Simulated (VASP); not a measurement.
Computed with r2SCAN+rVV10, VASP's PBE PAW potentials (set 64) (plane waves; VASP 6.6.1).

VASP ran on this input.

**KPOINTS**
```
Automatic mesh
0
Gamma
13 13 4
0 0 0
```

### INCAR
```
SYSTEM = C
PREC = Accurate
ENCUT = 520
EDIFF = 1E-6
NELM = 100
ALGO = Normal
LREAL = .FALSE.
LASPH = .TRUE.
ISMEAR = 1
SIGMA = 0.1
METAGGA = R2SCAN
LUSE_VDW = .TRUE.
BPARAM = 11.95
CPARAM = 0.0093
LMIXTAU = .TRUE.
LWAVE = .FALSE.
LCHARG = .FALSE.
IBRION = 2
ISIF = 3
NSW = 60
EDIFFG = -0.02
```

File POSCAR:
```
C
1.0
  1.2287819289  -2.1283122407   0.0000000000
  1.2287819289   2.1283122407   0.0000000000
  0.0000000000   0.0000000000   6.6298150250
C
4
Cartesian
  0.0000000000   0.0000000000   1.6574537563
  0.0000000000   0.0000000000   4.9723612688
  1.2287819289   0.7094388324   1.6574537563
  1.2287819289  -0.7094388324   4.9723612688
```

POTCAR, in this order: C (PBE.64 set). Program: vasp_std.

Output of the run:

### OSZICAR
```
       N       E                     dE             d eps       ncg     rms          rms(c)
DAV:   1     0.450867487311E+02    0.45087E+02   -0.85173E+03  1512   0.126E+03
DAV:   2    -0.414255292313E+02   -0.86512E+02   -0.78727E+02  2072   0.237E+02
DAV:   3    -0.451106453674E+02   -0.36851E+01   -0.36578E+01  1908   0.493E+01
DAV:   4    -0.451537876294E+02   -0.43142E-01   -0.43101E-01  1860   0.605E+00
DAV:   5    -0.451546979721E+02   -0.91034E-03   -0.90938E-03  1876   0.838E-01    0.825E+00
DAV:   6    -0.412003986868E+02    0.39543E+01   -0.20344E+00  1732   0.107E+01    0.605E+00
DAV:   7    -0.376512267073E+02    0.35492E+01   -0.34033E-01  1724   0.652E+00    0.131E+00
DAV:   8    -0.391733670639E+02   -0.15221E+01   -0.11367E+00  1644   0.892E+00    0.135E+00
DAV:   9    -0.399759417856E+02   -0.80257E+00   -0.12578E-01  1748   0.325E+00    0.770E-01
DAV:  10    -0.397997079689E+02    0.17623E+00   -0.14474E-02  1632   0.138E+00    0.625E-01
DAV:  11    -0.392168189012E+02    0.58289E+00   -0.18428E-01  1584   0.450E+00    0.213E-01
DAV:  12    -0.394036867495E+02   -0.18687E+00   -0.28402E-02  1588   0.204E+00    0.158E-01
DAV:  13    -0.394036989768E+02   -0.12227E-04   -0.25240E-04  1968   0.146E-01    0.153E-01
DAV:  14    -0.394138094252E+02   -0.10110E-01   -0.53691E-04  1640   0.307E-01    0.214E-01
DAV:  15    -0.394327559747E+02   -0.18947E-01   -0.56338E-03  1560   0.957E-01    0.102E-01
DAV:  16    -0.394329278000E+02   -0.17183E-03   -0.12014E-04  1940   0.125E-01    0.100E-01
DAV:  17    -0.394329274012E+02    0.39877E-06   -0.10328E-06  1464   0.109E-02
   1 F= -.39432927E+02 E0= -.39432955E+02  d E =-.394329E+02
       N       E                     dE             d eps       ncg     rms          rms(c)
DAV:   1    -0.394335535016E+02   -0.62570E-03   -0.19832E-02  1544   0.119E+00    0.118E-01
DAV:   2    -0.394331851093E+02    0.36839E-03   -0.48089E-04  1720   0.175E-01    0.663E-02
DAV:   3    -0.394330029817E+02    0.18213E-03   -0.57126E-04  1816   0.173E-01    0.807E-03
DAV:   4    -0.394330259548E+02   -0.22973E-04   -0.47250E-05  1648   0.833E-02    0.396E-03
DAV:   5    -0.394330410744E+02   -0.15120E-04   -0.14461E-05  1644   0.502E-02    0.189E-03
DAV:   6    -0.394330480527E+02   -0.69783E-05   -0.17056E-06  1536   0.163E-02    0.788E-04
DAV:   7    -0.394330479797E+02    0.72957E-07   -0.18609E-07  1196   0.520E-03
   2 F= -.39433048E+02 E0= -.39433076E+02  d E =-.120578E-03
```

File OUTCAR:
```
------------------------ aborting loop because EDIFF is reached ----------------------------------------
  FORCE on cell =-STRESS in cart. coord.  units (eV):
  Direction    XX          YY          ZZ          XY          YZ          ZX
  --------------------------------------------------------------------------------------
  Total        0.0292407      0.0292406      0.0377076     -0.0000000     -0.0000000     -0.0000000
  in kB        1.3490050      1.3490044      1.7396239     -0.0000000     -0.0000000     -0.0000000
  external PRESSURE =       1.4792111 kB  Pullay stress =       0.0000000 kB
  volume of cell :       34.73
      direct lattice vectors                 reciprocal lattice vectors
     1.228516409 -2.127852347  0.000000000     0.406994971 -0.234978710 -0.000000000
     1.228516409  2.127852347  0.000000000     0.406994971  0.234978710 -0.000000000
     0.000000000  0.000000000  6.642500613    -0.000000000  0.000000000  0.150545714
 POSITION                                       TOTAL-FORCE (eV/Angst)
 -----------------------------------------------------------------------------------
      1.22852      2.12785      1.66063         0.000000      0.000000      0.000000
      2.45703      0.00000      4.98188         0.000000     -0.000000      0.000000
      1.22852      0.70929      1.66063        -0.000000     -0.000000     -0.000000
      1.22852     -0.70929      4.98188        -0.000000      0.000000      0.000000
 -----------------------------------------------------------------------------------
    total drift:                                0.000000     -0.000000      0.000000
  FREE ENERGIE OF THE ION-ELECTRON SYSTEM (eV)
  ---------------------------------------------------
  free  energy   TOTEN  =       -39.4330479797 eV

  energy  without entropy=      -39.4331309324  energy(sigma->0) =      -39.43307563

 reached required accuracy - stopping structural energy minimisation
```
(Selected blocks of OUTCAR.)

File CONTCAR:
```
C
   1.00000000000000
     1.2285164086848146   -2.1278523465155286    0.0000000000000000
     1.2285164086848146    2.1278523465155286    0.0000000000000000
     0.0000000000000000    0.0000000000000000    6.6425006131567379
  C
     4
Direct
     0.0000000000000000    1.0000000000000000    0.2500000000000000
     1.0000000000000000    1.0000000000000000    0.7500000000000000
     0.3333330000000032    0.6666669999999968    0.2500000000000000
     0.6666669999999968    0.3333330000000032    0.7500000000000000
```

OUTCAR:
```
 val. band max:        4.4257064757   @ k =   0.3077   0.3077   0.0000

 cond. band min:       5.2491572750   @ k =   0.3077   0.3077   0.0000


 Fermi energy:         4.5050604689

 k-point     1 :       0.0000    0.0000    0.0000
  band No.  band energies     occupation
      1     -16.2112      2.00000
      2     -15.8863      2.00000
      3      -4.3392      2.00000
      4      -2.1891      2.00000
      5       1.5678      2.00000
      6       1.5679      2.00000
      7       1.5893      2.00000
      8       1.5894      2.00000
      9       9.1869      0.00000
     10      13.4755      0.00000
     11      13.4757      0.00000
     12      13.5360      0.00000

 k-point     2 :       0.0769    0.0000    0.0000
  band No.  band energies     occupation
      1     -16.0612      2.00000
      2     -15.7389      2.00000
      3      -4.1576      2.00000
      4      -2.0183      2.00000
      5       0.9548      2.00000
      6       0.9916      2.00000
      7       1.2495      2.00000
      8       1.2811      2.00000
      9       9.3632      0.00000
     10      13.5353      0.00000
     11      13.6261      0.00000
     12      14.1175      0.00000

 k-point     3 :       0.1538    0.0000    0.0000
  band No.  band energies     occupation
      1     -15.6127      2.00000
      2     -15.2983      2.00000
      3      -3.6162      2.00000
      4      -1.5113      2.00000
      5      -0.6105      2.00000
      6      -0.5426      2.00000
      7       0.4877      2.00000
      8       0.5328      2.00000
      9       9.8938      0.00000
     10      13.4784      0.00000
     11      13.6669      0.00000
     12      15.0329      0.00000

 k-point     4 :       0.2308    0.0000    0.0000
  band No.  band energies     occupation
      1     -14.8703      2.00000
      2     -14.5689      2.00000
      3      -2.7256      2.00000
      4      -2.6562      2.00000
      5      -2.5529      2.00000
      6      -0.6856      2.00000
...
```

The compound is C in the graphite structure. This run relaxes it, but stops by its force threshold with 1.7 kB left along c. The layers are soft in that direction, so the printed c of 6.64 Å is still slightly too short for this level. The gap between the printed band edges is an artefact of the 13×13×4 mesh, which misses the K point, where the bands meet: graphite is a semimetal. Symmetry was kept, so distortions that lower it aren't found. The start is the result of an earlier pass.
